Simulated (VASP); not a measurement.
VASP runs on HfO2 (space group Fm-3m) share one base input (LDA (Ceperley-Alder, Perdew-Zunger), plane waves, VASP's LDA PAW potentials (set 64)) and change the settings named in each case.

**POSCAR**
```
HfO2
1
    0.0000000000     2.5563370000     2.5563370000
    2.5563370000     0.0000000000     2.5563370000
    2.5563370000     2.5563370000     0.0000000000
Hf O
1 2
Direct
  0.0000000000   0.0000000000   0.0000000000
  0.7500000000   0.7500000000   0.7500000000
  0.2500000000   0.2500000000   0.2500000000
```

INCAR:
```
! general
SYSTEM   =  HfO2
PREC     =  Accurate
ENCUT    =  400
LREAL    =  .FALSE.
LASPH    =  .TRUE.

! electronic loop
EDIFF    =  1E-6
NELM     =  100
ALGO     =  Normal
LMAXMIX  =  6

! smearing
ISMEAR   =  -1
SIGMA    =  0.02

! ions
ISIF     =  2

! output
LWAVE    =  .FALSE.
LCHARG   =  .FALSE.
```

KPOINTS:
```
Automatic
0
gamma
  6 6 6
0 0 0
```

POTCAR, in this order: Hf_pv O (LDA.64 set). Program: vasp_std.

```json
[
 {"change": "base run", "E(σ→0) (eV/atom)": "-10.9843", "pressure (GPa)": "-24.87", "−TS (eV)": "0.0000"},
 {"change": "EDIFF = 1E-09, ENCUT = 560, KPOINTS 9×9×9 Γ-centred mesh", "E(σ→0) (eV/atom)": "-10.9726", "pressure (GPa)": "-19.13", "−TS (eV)": "0.0000"},
 {"change": "EDIFF = 1E-04, ENCUT = 280, SIGMA = 0.5, KPOINTS 4×4×4 Γ-centred mesh shifted by (0.5, 0.5, 0.5)", "E(σ→0) (eV/atom)": "-11.0820", "pressure (GPa)": "-80.02", "−TS (eV)": "-0.1112"},
 {"change": "EDIFF = 1E-04, ENCUT = 320, SIGMA = 0.136", "E(σ→0) (eV/atom)": "-11.0432", "pressure (GPa)": "___", "−TS (eV)": "0.0000"},
 {"change": "EDIFF = 1E-03, ENCUT = 320, KPOINTS 2×2×2 Γ-centred mesh shifted by (0.5, 0.5, 0.5)", "E(σ→0) (eV/atom)": "-11.0542", "pressure (GPa)": "-51.77", "−TS (eV)": "0.0000"},
 {"change": "ENCUT = 200, KPOINTS 2×2×2 Γ-centred mesh", "E(σ→0) (eV/atom)": "-11.3400", "pressure (GPa)": "-193.28", "−TS (eV)": "0.0000"},
 {"change": "AEXX = 0.2, AGGAC = 0.81, AGGAX = 0.72, ALDAC = 0.19, GGA = B3, HFRCUT = -1, ISYM = 3, LHFCALC = .TRUE., PRECFOCK = Fast, KPOINTS 4×4×4 Γ-centred mesh, POTCAR Hf_pv O (PBE.64 set)", "E(σ→0) (eV/atom)": "-11.9102", "pressure (GPa)": "-11.86", "−TS (eV)": "0.0000"},
 {"change": "AEXX = 0.25, GGA = PE, HFSCREEN = 0.2, ISYM = 3, LHFCALC = .TRUE., PRECFOCK = Fast, KPOINTS 3×3×3 Γ-centred mesh, POTCAR Hf_pv O (PBE.64 set)", "E(σ→0) (eV/atom)": "-12.1129", "pressure (GPa)": "-18.64", "−TS (eV)": "0.0000"}
]
```

Q: Fill in the missing entries.

A: 
- EDIFF = 1E-04, ENCUT = 320, SIGMA = 0.136, pressure (GPa): -50.54

Energies of different potentials or functionals have different zeros.  Unless said otherwise, spin-orbit coupling is left out, though it shifts the bands of the heavy elements here. At 400 eV the pressure can carry a Pulay error.

Left out are runs that ran out of time, are held back, or changed the cell or the kind of run, fixed moments of cells without a moment, rows past the twelfth, gaps on odd meshes, pressures of charged cells and columns that move by less than the noise.

The structure comes from a computed database's HfO2 entry; how it stands against other phases isn't given here. The cell was not relaxed at this level, its lattice was scaled by up to 2.5 %.
